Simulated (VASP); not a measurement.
All values below come from LDA (Ceperley-Alder, Perdew-Zunger), VASP's LDA PAW potentials (set 64) (plane waves; VASP).

Input for VASP

**INCAR**
```
SYSTEM = Ge
PREC = Accurate
ENCUT = 500
EDIFF = 1E-6
NELM = 100
ALGO = Normal
LREAL = .FALSE.
LASPH = .TRUE.
ISMEAR = 1
SIGMA = 0.1
LMAXMIX = 4
LWAVE = .FALSE.
LCHARG = .FALSE.
IBRION = 2
ISIF = 3
NSW = 30
EDIFFG = -0.01
LATTICE_CONSTRAINTS = .FALSE. .FALSE. .TRUE.
```

**KPOINTS**
```
Automatic mesh
0
Gamma
8 8 6
0 0 0
```

POSCAR:
```
Ge
1
    3.8986776813     0.0000000000     0.0000000000
    0.0000000000     3.9782425319     0.0000000000
    0.0000000000     0.0000000000     5.6498902230
Ge
4
Direct
  0.0000000000   0.0000000000   0.0000000000
  0.5000000000   0.0000000000   0.2500000000
  0.5000000000   0.5000000000   0.5000000000
  0.0000000000   0.5000000000   0.7500000000
```

POTCAR, in this order: Ge_d (LDA.64 set). Program: vasp_std.

What VASP printed:

**OUTCAR**
```
 ion  position               nearest neighbor table
   1  0.000  0.000  0.000-   2 2.41   2 2.41   4 2.44   4 2.44
   2  0.500  0.000  0.250-   1 2.41   1 2.41   3 2.44   3 2.44
   3  0.500  0.500  0.500-   4 2.41   4 2.41   2 2.44   2 2.44
   4  0.000  0.500  0.750-   3 2.41   3 2.41   1 2.44   1 2.44
  LATTYP: Found a simple orthorhombic cell.
 ALAT       =     3.8986776813
 B/A-ratio  =     1.0204081633
 C/A-ratio  =     1.4491811544
 Subroutine PRICEL returns following result:
  LATTYP: Found a body centered orthorhombic cell.
 ALAT       =     3.8986776813
 B/A-ratio  =     1.0204081633
 C/A-ratio  =     1.4491811544
 Subroutine GETGRP returns: Found  8 space group operations
The static configuration has the point symmetry C_2v.
 The point group associated with its full space group is D_2h.
The dynamic configuration has the point symmetry C_2v.
 Subroutine INISYM returns: Found  8 space group operations
 Subroutine IBZKPT returns following result:
 Found    100 irreducible k-points:

 Following reciprocal coordinates:
            Coordinates               Weight
  0.000000  0.000000  0.000000      1.000000
  0.125000  0.000000  0.000000      2.000000
  0.250000  0.000000  0.000000      2.000000
  0.375000  0.000000  0.000000      2.000000
  0.500000  0.000000  0.000000      1.000000
  0.000000  0.125000  0.000000      2.000000
  0.125000  0.125000  0.000000      4.000000
  0.250000  0.125000  0.000000      4.000000
  0.375000  0.125000  0.000000      4.000000
  0.500000  0.125000  0.000000      2.000000
  0.000000  0.250000  0.000000      2.000000
  0.125000  0.250000  0.000000      4.000000
  0.250000  0.250000  0.000000      4.000000
  0.375000  0.250000  0.000000      4.000000
  0.500000  0.250000  0.000000      2.000000
  0.000000  0.375000  0.000000      2.000000
  0.125000  0.375000  0.000000      4.000000
  0.250000  0.375000  0.000000      4.000000
  0.375000  0.375000  0.000000      4.000000
  0.500000  0.375000  0.000000      2.000000
  0.000000  0.500000  0.000000      1.000000
  0.125000  0.500000  0.000000      2.000000
  0.250000  0.500000  0.000000      2.000000
  0.375000  0.500000  0.000000      2.000000
  0.500000  0.500000  0.000000      1.000000
  0.000000  0.000000  0.166667      2.000000
  0.125000  0.000000  0.166667      4.000000
  0.250000  0.000000  0.166667      4.000000
  0.375000  0.000000  0.166667      4.000000
  0.500000  0.000000  0.166667      2.000000
  0.000000  0.125000  0.166667      4.000000
  0.125000  0.125000  0.166667      8.000000
  0.250000  0.125000  0.166667      8.000000
  0.375000  0.125000  0.166667      8.000000
  0.500000  0.125000  0.166667      4.000000
  0.000000  0.250000  0.166667      4.000000
  0.125000  0.250000  0.166667      8.000000
  0.250000  0.250000  0.166667      8.000000
  0.375000  0.250000  0.166667      8.000000
  0.500000  0.250000  0.166667      4.000000
   k-points           NKPTS =    100   k-points in BZ     NKDIM =    100   number of bands    NBANDS=     33
   number of dos      NEDOS =    301   number of ions     NIONS =      4
   total plane-waves  NPLWV =  35280
   dimension x,y,z NGX =    28 NGY =   30 NGZ =   42
   dimension x,y,z NGXF=    56 NGYF=   60 NGZF=   84
   ions per type =               4
   PREC   = accura    normal or accurate (medium, high low for compatibility)
   ISTART =      0    job   : 0-new  1-cont  2-samecut
   ICHARG =      2    charge: 1-file 2-atom 10-const
   ISPIN  =      1    spin polarized calculation?
   LNONCOLLINEAR =      F non collinear calculations
...
```

### OSZICAR
```
       N       E                     dE             d eps       ncg     rms          rms(c)
DAV:   1     0.486098651661E+03    0.48610E+03   -0.28529E+04  7370   0.456E+03
DAV:   2     0.608459566574E+02   -0.42525E+03   -0.41867E+03  6600   0.829E+02
DAV:   3    -0.171936772041E+02   -0.78040E+02   -0.77202E+02  7522   0.213E+02
DAV:   4    -0.210535843119E+02   -0.38599E+01   -0.38547E+01  7397   0.570E+01
DAV:   5    -0.211346924367E+02   -0.81108E-01   -0.81091E-01  7738   0.903E+00    0.489E+00
DAV:   6    -0.208830062417E+02    0.25169E+00   -0.12200E-01  7565   0.237E+00    0.281E+00
DAV:   7    -0.207549945159E+02    0.12801E+00   -0.21190E-01  7014   0.256E+00    0.194E-01
DAV:   8    -0.207566584102E+02   -0.16639E-02   -0.14439E-02  7898   0.108E+00    0.892E-02
DAV:   9    -0.207567843396E+02   -0.12593E-03   -0.29894E-04  7944   0.112E-01    0.273E-02
DAV:  10    -0.207567771401E+02    0.71995E-05   -0.21037E-05  8295   0.567E-02    0.139E-02
DAV:  11    -0.207567769143E+02    0.22584E-06   -0.43307E-06  5779   0.212E-02
   1 F= -.20756777E+02 E0= -.20756759E+02  d E =-.207568E+02
       N       E                     dE             d eps       ncg     rms          rms(c)
DAV:   1    -0.207607417781E+02   -0.39646E-02   -0.16071E+00  7795   0.955E+00    0.392E-01
DAV:   2    -0.207613868653E+02   -0.64509E-03   -0.37879E-02  7456   0.210E+00    0.221E-01
DAV:   3    -0.207602535441E+02    0.11333E-02   -0.29260E-03  9437   0.699E-01    0.420E-02
DAV:   4    -0.207602598320E+02   -0.62879E-05   -0.62844E-04  6918   0.308E-01    0.221E-02
DAV:   5    -0.207602546677E+02    0.51643E-05   -0.22901E-05  8385   0.577E-02    0.904E-03
DAV:   6    -0.207602547950E+02   -0.12735E-06   -0.30587E-06  5656   0.199E-02
   2 F= -.20760255E+02 E0= -.20760205E+02  d E =-.347788E-02
       N       E                     dE             d eps       ncg     rms          rms(c)
DAV:   1    -0.207602680831E+02   -0.13415E-04   -0.36252E-03  7756   0.445E-01    0.188E-02
DAV:   2    -0.207602691481E+02   -0.10651E-05   -0.82162E-05  7462   0.964E-02    0.107E-02
DAV:   3    -0.207602664553E+02    0.26928E-05   -0.68965E-06  7424   0.364E-02    0.187E-03
DAV:   4    -0.207602664861E+02   -0.30768E-07   -0.17776E-06  4570   0.173E-02
   3 F= -.20760266E+02 E0= -.20760216E+02  d E =-.348957E-02
```

### OUTCAR
```
------------------------ aborting loop because EDIFF is reached ----------------------------------------
  FORCE on cell =-STRESS in cart. coord.  units (eV):
  Direction    XX          YY          ZZ          XY          YZ          ZX
  --------------------------------------------------------------------------------------
  Total        1.4591135      0.1328288      0.0328923      0.0000000      0.0000000      0.0000000
  in kB       26.6232180      2.4236160      0.6001580      0.0000000      0.0000000      0.0000000
  external PRESSURE =       9.8823307 kB  Pullay stress =       0.0000000 kB
  volume of cell :       87.81
      direct lattice vectors                 reciprocal lattice vectors
     3.898677681  0.000000000  0.000000000     0.256497223  0.000000000  0.000000000
     0.000000000  3.978242532  0.000000000     0.000000000  0.251367279  0.000000000
     0.000000000  0.000000000  5.661487122     0.000000000  0.000000000  0.176632036
 POSITION                                       TOTAL-FORCE (eV/Angst)
 -----------------------------------------------------------------------------------
      0.00000      0.00000      5.65270         0.000000     -0.000000      0.001667
      1.94934      0.00000      1.42416         0.000000      0.000000     -0.001667
      1.94934      1.98912      2.82196        -0.000000     -0.000000      0.001667
      0.00000      1.98912      4.25490         0.000000      0.000000     -0.001667
 -----------------------------------------------------------------------------------
    total drift:                                0.000000      0.000000      0.000000
  FREE ENERGIE OF THE ION-ELECTRON SYSTEM (eV)
  ---------------------------------------------------
  free  energy   TOTEN  =       -20.7602664861 eV

  energy  without entropy=      -20.7601142243  energy(sigma->0) =      -20.76021573

 reached required accuracy - stopping structural energy minimisation
```
(Selected blocks of OUTCAR.)

File CONTCAR:
```
Ge
   1.00000000000000
     3.8986776813000001    0.0000000000000000    0.0000000000000000
     0.0000000000000000    3.9782425318999999    0.0000000000000000
     0.0000000000000000    0.0000000000000000    5.6614871222381487
  Ge
     4
Direct
     0.0000000000000000    0.0000000000000000    0.9984477381660026
     0.5000000000000000    0.0000000000000000    0.2515522618339974
     0.5000000000000000    0.5000000000000000    0.4984477381660026
     0.0000000000000000    0.5000000000000000    0.7515522618339974
```

The compound is Ge in the diamond structure. This cell is a film held at an in-plane strain of -2 % and +0 %. Symmetry was kept, so distortions that lower it aren't found.
